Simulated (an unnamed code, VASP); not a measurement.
## Cross-check of NbC (NbC strained to the junction's net) between VASP and the unnamed code

Wanted: the spread between two codes on one cell, functional and k mesh. The cell is generated by rule, not measured, and may not be a known phase. The structure shown is the end of the unnamed-code relaxation below.

Main program and level: unnamed code; plane waves, with VASP 6.6.1 beside it; PBE.

## 1. Starting point

The structure is trigonal, space group R-3m (No. 166). Conventional cell: a = 3.111 Å, b = 3.111 Å, c = 7.876 Å, α = 90.00°, β = 90.00°, γ = 120.00°. Nearest to Nb lie 6 C at 2.22 Å. Nearest to C lie 6 Nb at 2.22 Å. Farther neighbours are not listed.

## 2. The unnamed code: relaxation, PBE

The unnamed code runs on its default PAW (the set named soft_2) files.

This run makes the geometry at which the two programs are then compared.

File input.yaml:

```yaml
crystal:
  lattice:
    - [3.111, 0.0, 0.0]
    - [-1.5555, 2.6942050312, 0.0]
    - [0.0, 0.0, 7.915934865]
  atoms:
    - { symbol: Nb, position: [0.0, 0.0, 0.0] }
    - { symbol: C, position: [0.3333333333, 0.6666666667, 0.1666666667] }
    - { symbol: Nb, position: [0.6666666667, 0.3333333333, 0.3333333333] }
    - { symbol: C, position: [0.0, 0.0, 0.5] }
    - { symbol: Nb, position: [0.3333333333, 0.6666666667, 0.6666666667] }
    - { symbol: C, position: [0.6666666667, 0.3333333333, 0.8333333333] }
kpoints:
  mp_grid: { grid: [12, 12, 4] }
scf:
  occupations: { method: fermi_dirac, width: 0.1 }
  max_iter: 150
hamiltonian:
  xc: pbe
relax:
  f_tol: 0.01
  max_steps: 40
  cell: { fix: [a, b, angles] }
```

Command:

```bash
$ dft run input.yaml --threads 4 --pin off --max-ram 12288MiB --backend cpu --events-out ev --progress --plain --runs-dir out
```

Numbers of over 12 decimals in the logs are rounded to 6 here.

Log:

```text
Engine: dft, aarch64-unknown-linux-gnu
Pseudopotentials: kind: paw
Pseudopotential: Nb, paw, valence charge 13, recommended cutoff 420 eV (normal), Nb.paw
Pseudopotential: C, paw, valence charge 4, recommended cutoff 420 eV (normal), C.paw
Functional definition: PBE
  parameter kappa = 0.804
  parameter beta = 0.066725
  exchange = pbe_x(kappa = kappa, mu = beta*pi^2/3)
  correlation = pbe_c(beta = beta)
Crystal: 6 atoms, lattice volume = 66.349 Å³
Basis set: ecut = 420 eV, 1275 PW (Γ), exchange–correlation on 48×48×108 points (8 copies of the dense FFT grid, shifted against one another)
Bands: 32, of which v1, the nominal top of the filled ones, is band 26 counted from 1 (25 counted from 0)
Symmetry: 36 space group operations
Space group: R-3m (ITA 166), of the structure as read, at distance tolerance 4.0e-5 Å
k-points: 69 of 576
Non-local potential: Nb, projectors of the file, l = 0: 3, l = 1: 2, l = 2: 2, l = 3: 1
Non-local potential: C, projectors of the file, l = 0: 2, l = 1: 2, l = 2: 1
PAW form: soft (Blöchl's): semilocal exchange-correlation on the pseudo side does not see the compensation charge
PAW one-centre angular grid: Nb, 590 points (default); XC on 64 Gauss nodes
PAW one-centre angular grid: C, 110 points (default); XC on 64 Gauss nodes
Initial density: superposition of atomic densities (neutral atoms: chi_scale 0, normalization atom), corrected by the library's trained network
Initial wavefunctions: pseudopotential atomic-orbital guess
Functional: x = pbe(κ = 0.804, μ = 0.219515), c = pbe(β = 0.066725)
SCF iter   1: F=—  HF=-14412.887958 eV  |F-HF|=—  |Δ(HF+E_count)|=         —  Δρ=4.00e-3  dr2=1.31e-2  ethr=1.77e-3  ⟨swp⟩=5.0  Hψ=8867  notcnv=0
preconditioner: auto → Kerker (q_TF=auto, 2.611 Å⁻¹)  [metal: Δε(μ)=0.008 eV  Ē_g=7.603 eV  σ=0.100 eV  W_gap=0.02  n_scr=24 (ndim 8)  ℏωp=23.7 eV  f_vac=0.000  D(μ)=2.38/eV (n_scr^D=24)]
SCF iter   2: F=—  HF=-14412.884385 eV  |F-HF|=—  |Δ(HF+E_count)|=   3.57e-3  Δρ=1.09e-3  dr2=4.89e-4  ethr=2.57e-5  ⟨swp⟩=2.2  Hψ=3465  notcnv=0
SCF iter   3: F=—  HF=-14412.884472 eV  |F-HF|=—  |Δ(HF+E_count)|=   8.73e-5  Δρ=5.07e-4  dr2=7.08e-5  ethr=9.60e-7  ⟨swp⟩=2.0  Hψ=2850  notcnv=0
SCF iter   4: F=—  HF=-14412.884578 eV  |F-HF|=—  |Δ(HF+E_count)|=   1.06e-4  Δρ=6.71e-5  dr2=2.20e-6  ethr=1.39e-7  ⟨swp⟩=2.6  Hψ=3677  notcnv=0
iter 5 did not close the SCF: its close was put off for the readings that it lacked (scf_convergence_deferred on its scf_iter line)
SCF iter   5: F=-14412.884579 eV  HF=-14412.884579 eV  |F-HF|=6.92e-9  |Δ(HF+E_count)|=   8.93e-7  Δρ=1.24e-5  dr2=4.76e-8  ethr=4.31e-9  ⟨swp⟩=2.0  Hψ=3095  notcnv=0
SCF iter   6: F=-14412.884579 eV  HF=-14412.884579 eV  |F-HF|=8.24e-10  |Δ(HF+E_count)|=   1.30e-8  Δρ=1.98e-6  dr2=2.57e-9  ethr=9.32e-11  ⟨swp⟩=1.8  Hψ=6896  notcnv=0
SCF 1 converged in 6 iterations: F = -14412.884579 eV  dr2 = 2.57e-9
  greatest PAW one-centre occupation: 0.998 electrons in one spin orbital (limit 2), on the Nb atom at site 4 (counted from 0), in its partial waves of l = 0
relax step   1: F+E_penalty+E_count = -14412.88457876 eV  Δ(F+E_penalty+E_count) = +0.000e0 eV  max|allowed force component| = 3.476e-26 eV/Å  Δτ_max = 0.0000 Å  P = +6.306 GPa  Ω = 66.349 Å³  fix = [a, b, alpha, beta, gamma]  reactions: a +10.898, b +10.898 GPa  (6 SCF iters, dr2 threshold 1.00e-7 eV, accepted)
[...]
relax step   2: F+E_penalty+E_count = -14412.88620263 eV  Δ(F+E_penalty+E_count) = -1.624e-3 eV  max|allowed force component| = 1.667e-26 eV/Å  Δτ_max = 0.0000 Å  P = +9.514 GPa  Ω = 65.709 Å³  energy of the carried Pulay correction = +9.535e-4 eV  fix = [a, b, alpha, beta, gamma]  reactions: a +12.981, b +12.981 GPa  (5 SCF iters, dr2 threshold 6.00e-7 eV, accepted)
[...]
relax step   3: F+E_penalty+E_count = -14412.88815118 eV  Δ(F+E_penalty+E_count) = -1.949e-3 eV  max|allowed force component| = 2.178e-26 eV/Å  Δτ_max = 0.0000 Å  P = +7.977 GPa  Ω = 66.011 Å³  energy of the carried Pulay correction = +5.016e-4 eV  fix = [a, b, alpha, beta, gamma]  reactions: a +11.980, b +11.980 GPa  (4 SCF iters, dr2 threshold 6.00e-7 eV, accepted)
[...]
relax step   4: F+E_penalty+E_count = -14412.88770331 eV  Δ(F+E_penalty+E_count) = +4.479e-4 eV  max|allowed force component| = 4.862e-27 eV/Å  Δτ_max = 0.0000 Å  P = +7.969 GPa  Ω = 66.011 Å³  fix = [a, b, alpha, beta, gamma]  reactions: a +11.976, b +11.976 GPa  stress off target by 4.35e-2 GPa on what of the cell is left free  SCF on the basis re-selected at this cell (its energy is not comparable with the rows above)  (5 SCF iters)
basis re-selected at this cell: Δ(F+E_penalty+E_count) = +4.479e-4 eV, ΔP = -0.008 GPa vs the last step (what re-selecting the basis moved, of the pressure what is left beyond the Pulay correction that the steps carried, after the strain that the cell walked since its last selection, with what the two solves' SCF thresholds leave and, on support functions, any second-order correction that the steps lacked; it is no m [...]
SCF converged after 5 iterations
Free energy (F): -14412.887703 eV
Harris-Foulkes:  -14412.887703 eV  (|F-HF|=3.64e-12)
Internal energy: -14412.812340 eV  (E = F + TS)
E sigma→0 (E₀):  -14412.850022 eV
Entropy (-TS):   -0.075364 eV (-12.561 meV/atom)
Fermi energy:    19.108464 eV
--- Per-component energies (eV) ---
  E_band       = -83.825727
  E_kinetic    = 1457.854924
  E_local      = -2074.888022  (includes V_loc(G=0)·N_el)
  E_nonlocal   = 431.795553
  E_hartree    = 632.540861
  E_xc         = -676.915011
  E_vxc        = -825.846791  (∫ρ·V_xc dr)
  E_paw        = -9514.271242  (= ΣΔE_a)
  E_vpaw       = -337.823200  (= ΣTr[D̂ρ^β])
  E_aug_tail   = 0.000046  (compensation charges beyond the density's cutoff)
  E_ewald      = -4668.929449
  E_smearing   = -0.075364  (= −TS)
  E_closure    = -0.000000  (closes the sum)
  Σ components = -14412.887703   (vs F -14412.887703, Δ=0.00e0)
--- Forces (eV/Å), atoms counted from 1 ---
  atom   1  Nb    -0.00000000     0.00000000     0.00000000
  atom   2  C     -0.00000000     0.00000000     0.00000000
  atom   3  Nb     0.00000000    -0.00000000     0.00000000
  atom   4  C     -0.00000000     0.00000000     0.00000000
  atom   5  Nb     0.00000000     0.00000000     0.00000000
  atom   6  C     -0.00000000    -0.00000000     0.00000000
  max |Σ_I F_I| component: 1.19e-26 eV/Å
--- Stress (GPa, compression-positive) ---
       11.975745       0.000000       0.000000
       -0.000000      11.975745      -0.000000
        0.000000       0.000000      -0.043505
  P = ⅓ Tr σ = 7.9693 GPa (79.693 kbar)
--- Relaxed structure (3 steps of the walk, 3 accepted, 1 SCFs on fresh bases) ---
  F+E_penalty+E_count = -14412.88770331 eV   max|allowed force component| = 4.862e-27 eV/Å   (the final SCF, on the basis selected at the relaxed cell)
  cell:  # Å, volume = 66.0113 Å³
    - [3.111000, 0, 0]
    - [-1.555500, 2.694205, 0]
    - [0, 0, 7.875667]
  atoms:
    - { symbol: Nb, position: [0, 0, 0] }
    - { symbol: C, position: [0.333333, 0.666667, 0.166667] }
    - { symbol: Nb, position: [0.666667, 0.333333, 0.333333] }
    - { symbol: C, position: [0, 0, 0.5] }
    - { symbol: Nb, position: [0.333333, 0.666667, 0.666667] }
    - { symbol: C, position: [0.666667, 0.333333, 0.833333] }
```

Elapsed: 6.7 s, on 4 threads of Arm Neoverse V1, shared host; peak memory 0.52 GiB.

In the SCF lines HF is the Harris–Foulkes energy and dr2 the Hartree energy of the density residual, in eV; the loop may stop once dr2 is under the threshold and the program's other checks hold. Hψ counts applications of the Hamiltonian.

## 3. VASP: single point, PBE

The same cell, functional, mesh and smearing now go to VASP, with its own data sets.

Lines of VASP's logs that name or quote its potential files are left out.

File INCAR:

```
PREC = Accurate
ENCUT = 520
EDIFF = 1E-6
ISMEAR = -1
SIGMA = 0.1
LREAL = False
LASPH = True
NELM = 60
ALGO = Normal
ISIF = 2
LWAVE = False
LCHARG = False
GGA = PE
NBANDS = 34
```

File POSCAR:

```
NbC
1.0
    3.1110000000      0.0000000000      0.0000000000
   -1.5555000000      2.6942050312      0.0000000000
    0.0000000000      0.0000000000      7.8756666550
Nb C
3 3
Direct
    0.0000000000      0.0000000000      0.0000000000
    0.6666666667      0.3333333333      0.3333333333
    0.3333333333      0.6666666667      0.6666666667
    0.3333333333      0.6666666667      0.1666666667
    0.0000000000      0.0000000000      0.5000000000
    0.6666666667      0.3333333333      0.8333333333
```

File KPOINTS:

```
regular mesh
0
Gamma
  12 12 4
```

PAW data sets: Nb_sv and C (PBE family, release 64).

Command:

```bash
$ mpirun -np 1 vasp_std > vasp.out
```

Log:

```text
[banner, memory and clock lines left out]
POSCAR found type information on POSCAR NbC
 POSCAR found :  2 types and       6 ions
 LDA part: xc-table for (Slater+PW92), standard interpolation
 POSCAR, INCAR and KPOINTS ok, starting setup
 FFT: planning ... GRIDC
 FFT: planning ... GRID_SOFT
 FFT: planning ... GRID
 WAVECAR not read
 entering main loop
N       E                     dE             d eps       ncg     rms          rms(c)
DAV:   1     0.591473383774E+03    0.59147E+03   -0.27363E+04  4708   0.156E+03
DAV:   2    -0.231415091726E+02   -0.61461E+03   -0.59648E+03  5592   0.620E+02
DAV:   3    -0.703261935705E+02   -0.47185E+02   -0.46398E+02  8656   0.135E+02
DAV:   4    -0.727547915965E+02   -0.24286E+01   -0.24178E+01  7600   0.245E+01
DAV:   5    -0.728568675611E+02   -0.10208E+00   -0.10197E+00  7846   0.545E+00    0.229E+01
DAV:   6    -0.616898602995E+02    0.11167E+02   -0.64282E+01  6916   0.409E+01    0.678E+00
DAV:   7    -0.615641280339E+02    0.12573E+00   -0.40824E+00  8002   0.112E+01    0.390E+00
DAV:   8    -0.615772312459E+02   -0.13103E-01   -0.30737E-01  6976   0.285E+00    0.142E+00
DAV:   9    -0.615801719055E+02   -0.29407E-02   -0.72139E-02  8656   0.187E+00    0.526E-01
DAV:  10    -0.615794459590E+02    0.72595E-03   -0.98920E-03  7322   0.708E-01    0.185E-01
DAV:  11    -0.615796374574E+02   -0.19150E-03   -0.73138E-04  6872   0.257E-01    0.253E-02
DAV:  12    -0.615796336649E+02    0.37925E-05   -0.41548E-05  8214   0.415E-02    0.105E-02
DAV:  13    -0.615796321933E+02    0.14716E-05   -0.31117E-05  7758   0.432E-02    0.142E-02
DAV:  14    -0.615796308595E+02    0.13338E-05   -0.96225E-06  7058   0.257E-02    0.198E-03
DAV:  15    -0.615796309330E+02   -0.73505E-07   -0.26418E-07  4010   0.338E-03
   1 F= -.61579631E+02 E0= -.61541969E+02  d E =-.753242E-01
```

Parts of OUTCAR (step 3):

```text
 ion  position               nearest neighbor table
   1  0.000  0.000  0.000-   4 2.22   6 2.22   6 2.22   4 2.22   6 2.22   4 2.22
   2  0.667  0.333  0.333-   4 2.22   4 2.22   4 2.22   5 2.22   5 2.22   5 2.22
   3  0.333  0.667  0.667-   6 2.22   6 2.22   6 2.22   5 2.22   5 2.22   5 2.22
   4  0.333  0.667  0.167-   2 2.22   2 2.22   2 2.22   1 2.22   1 2.22   1 2.22
   5  0.000  0.000  0.500-   2 2.22   3 2.22   2 2.22   3 2.22   2 2.22   3 2.22
   6  0.667  0.333  0.833-   3 2.22   3 2.22   3 2.22   1 2.22   1 2.22   1 2.22

   3 primitive cells build up your supercell.

   3 primitive cells build up your supercell.

----------------------------------------------------------------------------------------

  volume of cell :      22.0038

  direct lattice vectors                    reciprocal lattice vectors
     0.000000000 -1.796136688  2.625222218     0.000000000 -0.371167000  0.126973378
     1.555500000  0.898068344  2.625222219     0.321440051  0.185583500  0.126973378
    -1.555500000  0.898068344  2.625222218    -0.321440052  0.185583500  0.126973378

 Following reciprocal coordinates:
            Coordinates               Weight
  0.000000  0.000000  0.000000      1.000000
  0.083333  0.000000  0.000000      6.000000
  0.166667 -0.000000  0.000000      6.000000
  0.250000 -0.000000  0.000000      6.000000
  0.333333 -0.000000  0.000000      6.000000
  0.416667  0.000000  0.000000      6.000000
  0.500000 -0.000000  0.000000      3.000000
  0.083333  0.083333  0.000000      6.000000
[...]
32      16.1475      0.00000
     33      16.2248      0.00000
     34      17.9841      0.00000

 k-point    19 :       0.3333    0.3333    0.0000
  band No.  band energies     occupation
      1     -42.7983      2.00000
      2     -42.7983      2.00000
      3     -42.7983      2.00000
      4     -19.2334      2.00000
      5     -19.2334      2.00000
      6     -19.2334      2.00000
      7     -19.1911      2.00000
      8     -19.1911      2.00000
      9     -19.1911      2.00000
     10     -18.8369      2.00000
     11     -18.8369      2.00000
     12     -18.8369      2.00000
     13       1.7812      2.00000
     14       1.7812      2.00000
     15       1.7812      2.00000
     16       6.9253      2.00000
     17       6.9253      2.00000
     18       6.9253      2.00000
     19       8.3924      2.00000
     20       8.3924      2.00000
     21       8.3924      2.00000
     22       8.4694      2.00000
     23       8.4694      2.00000
     24       8.4694      2.00000
     25      13.6628      0.00036
     26      13.6628      0.00036
     27      13.6628      0.00036
     28      14.7922      0.00000
     29      14.7922      0.00000
     30      14.7922      0.00000
     31      16.1543      0.00000
     32      16.1543      0.00000
     33      16.1543      0.00000
     34      18.3342      0.00000

 k-point    20 :       0.0000    0.0000    0.2500
  band No.  band energies     occupation
      1     -42.9386      2.00000
      2     -42.8955      2.00000
      3     -42.8519      2.00000
      4     -19.4540      2.00000
      5     -19.1041      2.00000
      6     -18.7339      2.00000
      7     -18.6865      2.00000
      8     -18.6865      2.00000
      9     -18.6561      2.00000
     10     -18.6561      2.00000
     11     -18.6254      2.00000
     12     -18.6254      2.00000
     13      -0.5641      2.00000
     14       0.6721      2.00000
     15       2.4233      2.00000
     16       5.6631      2.00000
     17       7.9229      2.00000
     18       7.9475      2.00000
     19       7.9475      2.00000
     20       9.0717      2.00000
     21       9.0717      2.00000
     22      10.4490      2.00000
     23      11.1258      2.00000
     24      11.1258      2.00000
     25      12.1203      1.99781
     26      12.1203      1.99781
     27      12.8384      0.81960
     28      13.1096      0.08813
     29      13.1096      0.08813
     30      13.9793      0.00002
     31      14.5061      0.00000
     32      14.5061      0.00000
     33      14.5615      0.00000
     34      14.5618      0.00000

 k-point    21 :       0.0833    0.0000    0.2500
  band No.  band energies     occupation
      1     -42.9317      2.00000
      2     -42.8897      2.00000
      3     -42.8475      2.00000
      4     -19.4346      2.00000
      5     -19.1032      2.00000
      6     -18.7557      2.00000
      7     -18.7435      2.00000
      8     -18.6885      2.00000
      9     -18.6879      2.00000
     10     -18.6774      2.00000
     11     -18.6707      2.00000
     12     -18.6252      2.00000
     13      -0.4077      2.00000
     14       0.7483      2.00000
     15       2.3623      2.00000
     16       5.7458      2.00000
     17       7.7165      2.00000
     18       7.9431      2.00000
     19       8.1196      2.00000
     20       8.8823      2.00000
     21       9.4091      2.00000
     22      10.2661      2.00000
     23      10.4855      2.00000
     24      10.6881      2.00000
     25      11.7911      1.99992
     26      12.3991      1.96500
     27      12.4470      1.94411
     28      13.3548      0.00791
     29      13.7126      0.00022
     30      14.2914      0.00000
     31      14.4395      0.00000
     32      14.4492      0.00000
     33      14.6146      0.00000
     34      15.6345      0.00000

 [... further k-points ...]

------------------------ aborting loop because EDIFF is reached ----------------------------------------

  FORCE on cell =-STRESS in cart. coord.  units (eV):
  Direction    XX          YY          ZZ          XY          YZ          ZX
  --------------------------------------------------------------------------------------
  augment    60.44814    60.44815    60.16869     0.00001    -0.00000     0.00000
  -------------------------------------------------------------------------------------
  Total        4.7282601      4.7282601     -0.2268003      0.0000000      0.0000000      0.0000000
  in kB      114.7609037    114.7609037     -5.5047324      0.0000000      0.0000000      0.0000000
  external PRESSURE =      74.6723583 kB  Pullay stress =       0.0000000 kB

 VOLUME and BASIS-vectors are now :
 -----------------------------------------------------------------------------
  energy-cutoff  :      520.00
  volume of cell :       66.01
      direct lattice vectors                 reciprocal lattice vectors
     3.111000000  0.000000000  0.000000000     0.321440051  0.185583500  0.000000000
    -1.555500000  2.694205031  0.000000000     0.000000000  0.371167000  0.000000000
     0.000000000  0.000000000  7.875666655     0.000000000  0.000000000  0.126973378

 POSITION                                       TOTAL-FORCE (eV/Angst)
 -----------------------------------------------------------------------------------
      0.00000      0.00000      0.00000        -0.000000      0.000000      0.000000
      1.55550      0.89807      2.62522         0.000000      0.000000      0.000000
     -0.00000      1.79614      5.25044         0.000000     -0.000000     -0.000000
     -0.00000      1.79614      1.31261        -0.000000     -0.000000      0.000000
      0.00000      0.00000      3.93783        -0.000000      0.000000      0.000000
      1.55550      0.89807      6.56306        -0.000000      0.000000      0.000000
 -----------------------------------------------------------------------------------
    total drift:                                0.000000     -0.000000     -0.000000

  FREE ENERGIE OF THE ION-ELECTRON SYSTEM (eV)
  ---------------------------------------------------
  free  energy   TOTEN  =       -61.5796309330 eV

  energy  without entropy=      -61.5043066852  energy(sigma->0) =      -61.54196881

[... 3 further parts left out ...]
```

The run ends at a pressure of 7.47 GPa.

## 4. Side by side

Known differences besides the potentials themselves: the cutoff is 420 eV in the unnamed code and 520 eV in VASP; the unnamed code's pressure holds a Pulay correction, VASP's none. Total energies have different zeros and are not compared.

Compared:

| quantity | unnamed code | VASP | difference |
| --- | --- | --- | --- |
| pressure (GPa) | 7.97 | 7.47 | +0.50 |

## 5. Summary of results

```yaml
difference_in_pressure_single_point_pbe: 0.50 GPa
```

The difference in pressure is 0.50 GPa (single point, PBE), within the 1 GPa picked in this series as the mark of a large difference. 1 further pair of this series is not shown here. Such differences can come from data sets, numerical settings and the points named under the comparisons, not from the functional's error against experiment.

[Lines on the potential files, build, host, timing and source positions are cut from VASP's logs without a mark.]

[Logs are printed without paths, hosts, clocks, repeated set-up lines and the standing remarks that a program may print on its own settings, such as how far it seeks lower states.]

[Hosts, paths, dates, database ids (printed as entryN), source tags and the programs' standing remarks are cut or masked in the printed files.]

[VASP runs that did not converge can be left out without a line of their own.]
